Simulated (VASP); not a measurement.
Output of a VASP run:

### OSZICAR
```
...
   6 F= -.70427277E+01 E0= -.70427734E+01  d E =-.225798E-01
       N       E                     dE             d eps       ncg     rms          rms(c)
DAV:   1    -0.146739322796E+02    0.21252E-01   -0.21979E-01  2182   0.335E+00    0.410E-01
DAV:   2    -0.146723600249E+02    0.15723E-02   -0.14418E-02  2231   0.113E+00    0.217E-01
DAV:   3    -0.146720743926E+02    0.28563E-03   -0.74625E-04  2567   0.267E-01    0.814E-02
DAV:   4    -0.146719656682E+02    0.10872E-03   -0.42084E-04  2287   0.126E-01    0.610E-02
DAV:   5    -0.146719642339E+02    0.14343E-05   -0.26538E-05  2616   0.432E-02    0.662E-02
DAV:   6    -0.146719644386E+02   -0.20466E-06   -0.12373E-06  1259   0.985E-03
   7 F= -.70448952E+01 E0= -.70449221E+01  d E =-.247473E-01
       N       E                     dE             d eps       ncg     rms          rms(c)
DAV:   1    -0.147170769201E+02   -0.45113E-01   -0.10967E-01  2350   0.282E+00    0.465E-01
DAV:   2    -0.147136548144E+02    0.34221E-02   -0.17867E-02  2252   0.133E+00    0.218E-01
DAV:   3    -0.147131212515E+02    0.53356E-03   -0.14667E-03  2287   0.382E-01    0.122E-01
DAV:   4    -0.147129918391E+02    0.12941E-03   -0.30318E-04  2357   0.103E-01    0.482E-02
DAV:   5    -0.147129640508E+02    0.27788E-04   -0.71365E-05  2385   0.640E-02    0.452E-02
DAV:   6    -0.147129641216E+02   -0.70786E-07   -0.11888E-05  2217   0.265E-02    0.215E-02
DAV:   7    -0.147129635742E+02    0.54740E-06   -0.26801E-06  1538   0.160E-02
   8 F= -.70448445E+01 E0= -.70448967E+01  d E =0.507229E-04
       N       E                     dE             d eps       ncg     rms          rms(c)
DAV:   1    -0.146932419220E+02    0.19722E-01   -0.29039E-02  2343   0.145E+00    0.242E-01
DAV:   2    -0.146923380319E+02    0.90389E-03   -0.48169E-03  2245   0.688E-01    0.112E-01
DAV:   3    -0.146921959289E+02    0.14210E-03   -0.39828E-04  2266   0.200E-01    0.615E-02
DAV:   4    -0.146921643155E+02    0.31613E-04   -0.82622E-05  2378   0.535E-02    0.241E-02
DAV:   5    -0.146921588200E+02    0.54954E-05   -0.18918E-05  2371   0.334E-02    0.230E-02
DAV:   6    -0.146921595427E+02   -0.72263E-06   -0.30681E-06  1865   0.135E-02
   9 F= -.70452161E+01 E0= -.70452549E+01  d E =-.320911E-03
       N       E                     dE             d eps       ncg     rms          rms(c)
DAV:   1    -0.146883891917E+02    0.37696E-02   -0.52895E-02  2196   0.167E+00    0.162E-01
DAV:   2    -0.146876914324E+02    0.69776E-03   -0.25949E-03  2399   0.459E-01    0.105E-01
DAV:   3    -0.146875734373E+02    0.11800E-03   -0.32485E-04  2434   0.161E-01    0.431E-02
DAV:   4    -0.146875323943E+02    0.41043E-04   -0.10659E-04  2448   0.745E-02    0.219E-02
DAV:   5    -0.146875317731E+02    0.62117E-06   -0.88335E-06  2350   0.236E-02
  10 F= -.70456711E+01 E0= -.70457158E+01  d E =-.455031E-03
       N       E                     dE             d eps       ncg     rms          rms(c)
DAV:   1    -0.146854600309E+02    0.20724E-02   -0.10627E-02  2203   0.750E-01    0.732E-02
DAV:   2    -0.146853171152E+02    0.14292E-03   -0.53259E-04  2385   0.209E-01    0.493E-02
DAV:   3    -0.146852930614E+02    0.24054E-04   -0.64018E-05  2455   0.719E-02    0.199E-02
DAV:   4    -0.146852847311E+02    0.83303E-05   -0.22506E-05  2434   0.341E-02    0.107E-02
DAV:   5    -0.146852846592E+02    0.71853E-07   -0.17195E-06  1331   0.107E-02
  11 F= -.70457252E+01 E0= -.70457811E+01  d E =-.509112E-03
```

OUTCAR:
```
------------------------ aborting loop because EDIFF is reached ----------------------------------------
  FORCE on cell =-STRESS in cart. coord.  units (eV):
  Direction    XX          YY          ZZ          XY          YZ          ZX
  --------------------------------------------------------------------------------------
  Total        7.6234271      7.6234193      7.6083904      0.0000000     -0.0000000      0.0000000
  in kB      199.5776643    199.5774590    199.1840108      0.0000000     -0.0000000      0.0000000
  external PRESSURE =      -0.5536220 kB  Pullay stress =     200.0000000 kB
  volume of cell :       61.20
      direct lattice vectors                 reciprocal lattice vectors
     1.954662645 -3.385573272 -0.000000000     0.255798616 -0.147685476 -0.000000000
     1.954662645  3.385573272  0.000000000     0.255798616  0.147685476  0.000000000
     0.000000000 -0.000000000  4.623968577     0.000000000 -0.000000000  0.216264445
  FREE ENERGIE OF THE ION-ELECTRON SYSTEM (eV)
  ---------------------------------------------------
  free  energy   TOTEN  =       -14.6852846592 eV

  energy  without entropy=      -14.6854523901  energy(sigma->0) =      -14.68534057
  enthalpy is  TOTEN    =        -7.0457252258 eV   P V=        7.6395594334

 reached required accuracy - stopping structural energy minimisation
```
(Selected blocks of OUTCAR.)

### POSCAR
```
PtTe2
1
    1.9809956333    -3.4311842954    -0.0000000000
    1.9809956333     3.4311842954    -0.0000000000
    0.0000000000     0.0000000000     4.8070654633
Te Pt
2 1
Direct
  0.3333330000   0.6666670000   0.2771461979
  0.6666670000   0.3333330000   0.7228538021
  0.0000000000   0.0000000000   0.0000000000
```

Task: Reconstruct the remaining input files.

Result: One answer among several that fit: the input of the run itself, PBEsol GGA, plane waves, VASP's PBE PAW potentials (set 64).

### INCAR
```
# general
SYSTEM =PtTe2
PREC   =Accurate
ENCUT  =500   # plane-wave cut-off (eV)
LREAL  =F
LASPH  =T

# electronic loop
EDIFF  =1E-6
NELM   =100
ALGO   =Normal   # blocked Davidson
LMAXMIX=6   # l cut-off of mixed one-centre charges

# smearing
ISMEAR =1
SIGMA  =0.1

# functional
GGA    =PS

# ions
IBRION =2   # conjugate gradients
NSW    =40
ISIF   =3   # ions, shape and volume
EDIFFG =-0.02   # ionic stop
PSTRESS=200   # kbar

# output
LWAVE  =F
LCHARG =F
```

File KPOINTS:
```
Automatic mesh
0
Gamma
9 9 7
0 0 0
```

POTCAR, in this order: Te Pt (PBE.64 set). Program: vasp_std.

Energy and stress use the plane-wave basis of the starting cell.

The compound is PtTe2 in the 1T layered structure. This run relaxes it under an external pressure of 20 GPa. Symmetry was kept, so distortions that lower it aren't found.
